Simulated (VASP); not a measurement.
Level of theory: revPBE GGA, VASP's PBE PAW potentials (set 64) (plane waves; VASP).

The input files of a VASP run:

### INCAR
```
! general
SYSTEM =P atom
PREC   =Normal
ENCUT  =520   ! plane-wave cut-off (eV)
LREAL  =.False.   ! projection in real space or not
LASPH  =.True.
ISYM   =0

! electronic loop
EDIFF  =1E-6   ! SCF stop (eV)
NELM   =200
ALGO   =All   ! all-band CG

! smearing
ISMEAR =0   ! Gaussian
SIGMA  =0.01   ! width (eV)

! functional
GGA    =RE   ! revPBE

! spin
ISPIN  =2   ! spin-polarised
MAGMOM =3
NUPDOWN=3

! output
LWAVE  =.False.
LCHARG =.False.
LORBIT =10
```

File POSCAR:
```
P atom
12.0
  1.0000000000   0.0000000000   0.0000000000
  0.0000000000   1.0416666667   0.0000000000
  0.0000000000   0.0000000000   1.0833333333
P
1
Cart
  0.0000000000   0.0000000000   0.0000000000
```

### KPOINTS
```
Automatic mesh
0
Gamma
1 1 1
0 0 0
```

POTCAR, in this order: P (PBE.64 set). Program: vasp_gam. Read from the step before: WAVECAR.

What VASP printed:

### OUTCAR
```
 ion  position               nearest neighbor table
   1  0.000  0.000  0.000-
 Subroutine IBZKPT returns following result:
 Found      1 irreducible k-points:

 Following reciprocal coordinates:
            Coordinates               Weight
  0.000000  0.000000  0.000000      1.000000
   k-points           NKPTS =      1   k-points in BZ     NKDIM =      1   number of bands    NBANDS=      8
   number of dos      NEDOS =    301   number of ions     NIONS =      1
   total plane-waves  NPLWV = 392000
   dimension x,y,z NGX =    70 NGY =   70 NGZ =   80
   dimension x,y,z NGXF=   140 NGYF=  140 NGZF=  160
   ions per type =               1
   PREC   = normal    normal or accurate (medium, high low for compatibility)
   ISTART =      1    job   : 0-new  1-cont  2-samecut
   ICHARG =      0    charge: 1-file 2-atom 10-const
   ISPIN  =      2    spin polarized calculation?
   LNONCOLLINEAR =      F non collinear calculations
   LSORBIT =      F    spin-orbit coupling
   INIWAV =      1    electr: 0-lowe 1-rand  2-diag
   ENCUT  =  520.0 eV  38.22 Ry    6.18 a.u.  22.31 23.24 24.17*2*pi/ulx,y,z
   NELM   =    200;   NELMIN=  2; NELMDL=  0     # of ELM steps
   EDIFF  = 0.1E-05   stopping-criterion for ELM
   LREAL  =      F    real-space projection
   NLSPLINE    = F    spline interpolate recip. space projectors
   LMAXMIX     =    2 max onsite mixed and CHGCAR
   VOSKOWN=      0    Vosko Wilk Nusair interpolation
   EDIFFG = 0.1E-04   stopping-criterion for IOM
   NSW    =      0    number of steps for IOM
   NBLOCK =      1;   KBLOCK =      1    inner block; outer block
   IBRION =     -1    ionic relax: 0-MD 1-quasi-New 2-CG
   NFREE  =      0    steps in history (QN), initial steepest desc. (CG)
   ISIF   =      2    stress and relaxation
   ISYM   =      0    0-nonsym 1-usesym 2-fastsym
   TEIN   =    0.0    initial temperature
   TEBEG  =    0.0;   TEEND  =   0.0 temperature during run
   SMASS  =  -3.00    Nose mass-parameter (am)
   PSTRESS=    0.0 pullay stress
   NELECT =       5.0000    total number of electrons
   EFERMI =   0.00;   METHOD = LEGACY
   ISMEAR =     0;   SIGMA  =   0.01  broadening in eV -4-tet -1-fermi 0-gaus
   IALGO  =     58    algorithm
   LDIAG  =      T    sub-space diagonalisation (order eigenvalues)
   IMIX   =      4    mixing-type and parameters
     AMIX     =   0.40;   BMIX     =  1.00
     AMIX_MAG =   1.60;   BMIX_MAG =  1.00
     AMIN     =   0.10
   GGA     = RE    functional components
   VOSKOWN =     0    Vosko Wilk Nusair interpolation
   LHFCALC =     F    Hartree Fock is set to
   LHFONE  =     F    Hartree Fock one center treatment
   AEXX    =    0.0000 exact exchange contribution
   IVDW    =     0    specifies the selected vdW correction
   LEPSILON=     F    determine dielectric tensor
   LRPA    =     F    only Hartree local field effects (RPA)
  energy-cutoff  :      520.00
  volume of cell :     1950.00
      direct lattice vectors                 reciprocal lattice vectors
    12.000000000  0.000000000  0.000000000     0.083333333  0.000000000  0.000000000
     0.000000000 12.500000000  0.000000000     0.000000000  0.080000000  0.000000000
     0.000000000  0.000000000 13.000000000     0.000000000  0.000000000  0.076923077
 k-point     1 :   0.0000 0.0000 0.0000  plane waves:   26244
 maximum number of plane-waves:     26244
```

File OSZICAR:
```
       N       E                     dE             d eps       ncg     rms           ort
SDA:   1    -0.192412140359E+01   -0.19241E+01    0.00000E+00     8   0.467E-02   0.000E+00
CGA:   2    -0.192601633028E+01   -0.18949E-02   -0.18918E-02     8   0.797E-03   0.146E-04
CGA:   3    -0.192625056751E+01   -0.23424E-03   -0.23371E-03     8   0.120E-03   0.760E-05
CGA:   4    -0.192628471600E+01   -0.34148E-04   -0.34132E-04     8   0.204E-04   0.304E-06
CGA:   5    -0.192629226001E+01   -0.75440E-05   -0.77800E-05     8   0.619E-05  -0.160E-05
CGA:   6    -0.192629433561E+01   -0.20756E-05   -0.22771E-05     8   0.178E-05  -0.133E-05
CGA:   7    -0.192629476858E+01   -0.43296E-06   -0.43313E-06     8   0.309E-06  -0.199E-08
   1 F= -.19262948E+01 E0= -.19262948E+01  d E =-.638300E-20  mag=     3.0000
```

**OUTCAR**
```
------------------------ aborting loop because EDIFF is reached ----------------------------------------
  FORCE on cell =-STRESS in cart. coord.  units (eV):
  Direction    XX          YY          ZZ          XY          YZ          ZX
  --------------------------------------------------------------------------------------
  Total       -0.0040327     -0.0042970     -0.0042298     -0.0000001     -0.0000000      0.0000000
  in kB       -0.0033134     -0.0035305     -0.0034753     -0.0000001     -0.0000000      0.0000000
  external PRESSURE =      -0.0034397 kB  Pullay stress =       0.0000000 kB
  volume of cell :     1950.00
      direct lattice vectors                 reciprocal lattice vectors
    12.000000000  0.000000000  0.000000000     0.083333333  0.000000000  0.000000000
     0.000000000 12.500000000  0.000000000     0.000000000  0.080000000  0.000000000
     0.000000000  0.000000000 13.000000000     0.000000000  0.000000000  0.076923077
 POSITION                                       TOTAL-FORCE (eV/Angst)
 -----------------------------------------------------------------------------------
      0.00000      0.00000      0.00000         0.000000     -0.000000     -0.000000
 -----------------------------------------------------------------------------------
    total drift:                                0.000000     -0.000000     -0.000000
  FREE ENERGIE OF THE ION-ELECTRON SYSTEM (eV)
  ---------------------------------------------------
  free  energy   TOTEN  =        -1.9262947686 eV

  energy  without entropy=       -1.9262947686  energy(sigma->0) =       -1.92629477

 total charge

# of ion       s       p       d       tot
------------------------------------------
    1        1.153   1.195   0.000   2.347

 magnetization (x)

# of ion       s       p       d       tot
------------------------------------------
    1        0.021   1.195   0.000   1.216
```
(Selected blocks of OUTCAR.)

The three p electrons have parallel spins, as in the atom's quartet ground state.

The cell is a free atom in a box.
